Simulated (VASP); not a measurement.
These are r2SCAN meta-GGA, VASP's PBE PAW potentials (set 64) (plane waves; VASP) values and carry that method's errors.

Input for VASP

POSCAR:
```
ZnNi
1
    0.0000000000     2.6318272500     2.6318272500
    2.6318272500    -0.0000000000     2.6318272500
    2.6318272500     2.6318272500     0.0000000000
Zn Ni
1 1
Direct
  0.2500000000   0.2500000000   0.2500000000
  0.0000000000   0.0000000000   0.0000000000
```

**INCAR**
```
# general
SYSTEM   =  ZnNi
PREC     =  Accurate
ENCUT    =  400   # plane-wave cut-off (eV)
LREAL    =  F
LASPH    =  T

# electronic loop
EDIFF    =  1E-6   # SCF stop (eV)
NELM     =  100
ALGO     =  Normal   # blocked Davidson
LMAXMIX  =  4
LMIXTAU  =  T

# smearing
ISMEAR   =  1
SIGMA    =  0.1   # width (eV)

# functional
METAGGA  =  R2SCAN

# ions
IBRION   =  2
NSW      =  60   # most ionic steps
ISIF     =  3   # ions, shape and volume
EDIFFG   =  -0.01   # ionic stop

# output
LWAVE    =  F
LCHARG   =  F
```

KPOINTS:
```
Automatic mesh
0
Gamma
11 11 11
0 0 0
```

POTCAR, in this order: Zn Ni (PBE.64 set). Program: vasp_std.

What VASP printed:

**OSZICAR**
```
       N       E                     dE             d eps       ncg     rms          rms(c)
DAV:   1     0.792078871234E+02    0.79208E+02   -0.96123E+03  1688   0.171E+03
DAV:   2    -0.191042797155E+02   -0.98312E+02   -0.95627E+02  1701   0.289E+02
DAV:   3    -0.225778408127E+02   -0.34736E+01   -0.34646E+01  1918   0.695E+01
DAV:   4    -0.226102579221E+02   -0.32417E-01   -0.32413E-01  2191   0.615E+00
DAV:   5    -0.226108237200E+02   -0.56580E-03   -0.56580E-03  1982   0.665E-01    0.773E+00
DAV:   6    -0.211792982808E+02    0.14315E+01   -0.18950E+01  1694   0.768E+01    0.133E+01
DAV:   7    -0.190020852803E+02    0.21772E+01   -0.55248E+00  1694   0.551E+01    0.369E+00
DAV:   8    -0.189934462848E+02    0.86390E-02   -0.95313E-01  1852   0.136E+01    0.164E+00
DAV:   9    -0.189884513781E+02    0.49949E-02   -0.34167E-02  1764   0.270E+00    0.815E-01
DAV:  10    -0.190051136911E+02   -0.16662E-01   -0.21508E-02  1799   0.231E+00    0.274E-01
DAV:  11    -0.190060169423E+02   -0.90325E-03   -0.24164E-03  2213   0.638E-01    0.104E-01
DAV:  12    -0.190063259420E+02   -0.30900E-03   -0.12375E-03  1778   0.476E-01    0.169E-02
DAV:  13    -0.190065167730E+02   -0.19083E-03   -0.28559E-04  1722   0.202E-01    0.317E-02
DAV:  14    -0.190065368950E+02   -0.20122E-04   -0.70254E-05  1834   0.113E-01    0.516E-03
DAV:  15    -0.190065400363E+02   -0.31413E-05   -0.67401E-06  1890   0.349E-02    0.615E-03
DAV:  16    -0.190065408203E+02   -0.78398E-06   -0.24872E-06  1363   0.238E-02
   1 F= -.19006541E+02 E0= -.19007111E+02  d E =-.190065E+02
```

### OUTCAR
```
------------------------ aborting loop because EDIFF is reached ----------------------------------------
  FORCE on cell =-STRESS in cart. coord.  units (eV):
  Direction    XX          YY          ZZ          XY          YZ          ZX
  --------------------------------------------------------------------------------------
  Total       -0.0173443     -0.0173443     -0.0173443      0.0000000      0.0000000      0.0000000
  in kB       -0.7621922     -0.7621922     -0.7621922      0.0000000      0.0000000      0.0000000
  external PRESSURE =      -0.7621922 kB  Pullay stress =       0.0000000 kB
  volume of cell :       36.46
      direct lattice vectors                 reciprocal lattice vectors
     0.000000000  2.631827250  2.631827250    -0.189982074  0.189982074  0.189982074
     2.631827250  0.000000000  2.631827250     0.189982074 -0.189982074  0.189982074
     2.631827250  2.631827250  0.000000000     0.189982074  0.189982074 -0.189982074
 POSITION                                       TOTAL-FORCE (eV/Angst)
 -----------------------------------------------------------------------------------
      1.31591      1.31591      1.31591         0.000000      0.000000     -0.000000
      0.00000      0.00000      0.00000        -0.000000     -0.000000      0.000000
 -----------------------------------------------------------------------------------
    total drift:                                0.000078      0.000078      0.000078
  FREE ENERGIE OF THE ION-ELECTRON SYSTEM (eV)
  ---------------------------------------------------
  free  energy   TOTEN  =       -19.0065408203 eV

  energy  without entropy=      -19.0082503212  energy(sigma->0) =      -19.00711065

 reached required accuracy - stopping structural energy minimisation
```
(Selected blocks of OUTCAR.)

The structure comes from a ZnNi entry (F-43m, zincblende type) of the Crystallography Open Database and is doubtful for this alloy: the known equiatomic phases are CsCl-type and a tetragonal variant of it, both much denser. Treat this cell as hypothetical. It was relaxed first, which changed the volume by -8 %. The start is the result of an earlier pass. The run is not spin-polarised, so no magnetic state was tried.
